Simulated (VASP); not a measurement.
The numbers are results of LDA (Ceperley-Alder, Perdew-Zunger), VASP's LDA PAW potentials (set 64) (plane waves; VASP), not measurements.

VASP input:

INCAR:
```
# general
SYSTEM   =  Sr
PREC     =  Accurate
ENCUT    =  400
LREAL    =  .False.   # projection in real space or not
LASPH    =  .True.   # aspherical one-centre terms
ICHARG   =  11

# electronic loop
EDIFF    =  1E-7   # SCF stop (eV)
NELM     =  100   # most electronic steps
ALGO     =  Normal   # blocked Davidson
LMAXMIX  =  4   # l cut-off of mixed one-centre charges

# smearing
ISMEAR   =  0
SIGMA    =  0.05   # width (eV)

# output
LWAVE    =  .False.
LCHARG   =  .False.
LORBIT   =  11
```

File POSCAR:
```
Sr
1
    0.0000000000     2.8910951363     2.8910951363
    2.8910951363    -0.0000000000     2.8910951363
    2.8910951363     2.8910951363     0.0000000000
Sr
1
Direct
  0.0000000000   0.0000000000   0.0000000000
```

KPOINTS:
```
k-points along high-symmetry lines
15
Line-mode
Reciprocal
  0.000000   0.000000   0.000000 ! GAMMA
  0.500000   0.000000   0.500000 ! X

  0.500000   0.000000   0.500000 ! X
  0.625000   0.250000   0.625000 ! U

  0.375000   0.375000   0.750000 ! K
  0.000000   0.000000   0.000000 ! GAMMA

  0.000000   0.000000   0.000000 ! GAMMA
  0.500000   0.500000   0.500000 ! L

  0.500000   0.500000   0.500000 ! L
  0.500000   0.250000   0.750000 ! W

  0.500000   0.250000   0.750000 ! W
  0.500000   0.000000   0.500000 ! X
```

POTCAR, in this order: Sr_sv (LDA.64 set). Program: vasp_std. Read from the step before: CHGCAR.

Output

File OSZICAR:
```
       N       E                     dE             d eps       ncg     rms          rms(c)
DAV:   1     0.276894957693E+02    0.27689E+02   -0.43835E+03  1668   0.792E+02
DAV:   2    -0.124291841965E+01   -0.28932E+02   -0.28679E+02  1885   0.150E+02
DAV:   3    -0.218242543369E+01   -0.93951E+00   -0.93115E+00  2347   0.222E+01
DAV:   4    -0.222338210787E+01   -0.40957E-01   -0.40938E-01  2427   0.358E+00
DAV:   5    -0.222397556048E+01   -0.59345E-03   -0.59338E-03  2411   0.253E-01
DAV:   6    -0.222397871361E+01   -0.31531E-05   -0.31533E-05  2242   0.170E-02
DAV:   7    -0.222397873991E+01   -0.26292E-07   -0.26438E-07  2547   0.136E-03
   1 F= -.22239787E+01 E0= -.22232940E+01  d E =-.136947E-02
```

File OUTCAR:
```
 val. band max:        1.9093790377   @ k =   0.5000   0.3214   0.6786

 cond. band min:       1.9374592883   @ k =   0.5000   0.3393   0.6607



 k-point     1 :       0.0000    0.0000    0.0000
  band No.  band energies     occupation
      1     -34.3361      2.00000
      2     -16.2857      2.00000
      3     -16.2857      2.00000
      4     -16.2857      2.00000
      5      -1.9750      2.00000
      6       4.2574      0.00000
      7       4.2574      0.00000
      8       4.2574      0.00000
      9       5.9335      0.00000

 k-point     2 :       0.0357    0.0000    0.0357
  band No.  band energies     occupation
      1     -34.3357      2.00000
      2     -16.2898      2.00000
      3     -16.2872      2.00000
      4     -16.2872      2.00000
      5      -1.9433      2.00000
      6       4.2087      0.00000
      7       4.2737      0.00000
      8       4.2737      0.00000
      9       5.8757      0.00000

 k-point     3 :       0.0714    0.0000    0.0714
  band No.  band energies     occupation
      1     -34.3344      2.00000
      2     -16.3018      2.00000
      3     -16.2914      2.00000
      4     -16.2914      2.00000
      5      -1.8491      2.00000
      6       4.0723      0.00000
      7       4.3226      0.00000
      8       4.3226      0.00000
      9       5.8268      0.00000

 k-point     4 :       0.1071    0.0000    0.1071
  band No.  band energies     occupation
      1     -34.3323      2.00000
      2     -16.3208      2.00000
      3     -16.2982      2.00000
      4     -16.2982      2.00000
      5      -1.6946      2.00000
      6       3.8722      0.00000
      7       4.4045      0.00000
      8       4.4045      0.00000
      9       5.4468      0.00000

 k-point     5 :       0.1429    0.0000    0.1429
  band No.  band energies     occupation
      1     -34.3295      2.00000
      2     -16.3459      2.00000
      3     -16.3073      2.00000
      4     -16.3073      2.00000
...
```

The density is held fixed in this step, so its total energy and stress have no physical meaning. The band edges at the top of OUTCAR are taken only over the points sampled along this path, and the small gap between them is no real band gap: fcc Sr is a metal.

The compound is Sr in the fcc structure. It was relaxed first, which changed the volume by -14 %.
